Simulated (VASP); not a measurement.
Here is the system:

```xyz
8
Lattice="3.2861 0.0000 0.0000 0.0000 3.2861 0.0000 0.0000 0.0000 24.3181" Properties=species:S:1:pos:R:3 pbc="T T T"
Hf     0.0000     1.6431     8.7639
Hf     1.6431     0.0000    11.0185
Hf     0.0000     1.6431    13.2996
Hf     1.6431     0.0000    15.5541
C      0.0000     1.6431    10.9907
C      1.6431     0.0000     8.6696
C      0.0000     1.6431    15.6485
C      1.6431     0.0000    13.3274
```

Calculation: PBE GGA, VASP's PBE PAW potentials (set 64) (plane waves; VASP). Settings: PREC = Normal, 450 eV cut-off, 8×8×1 Γ-centred mesh, first-order Methfessel-Paxton smearing of 0.10 eV, potentials Hf_pv C.

Unless said otherwise, spin-orbit coupling is left out, though it shifts the bands of the heavy elements here.

Question: What does the run give for the energy per atom (σ→0), band gap (on the k-mesh) with the smallest direct gap where there is one?

Answer: 
| Quantity | Result |
|---|---|
| band gap (on the k-mesh) | none (metal, semimetal or under 0.01 eV) |
| energy per atom (σ→0) | -10.229 eV/atom |

The absolute energy has meaning only against runs of the same code, potentials and settings.

The cell is a thin slab with vacuum, built from HfC (rock salt): (100) face.
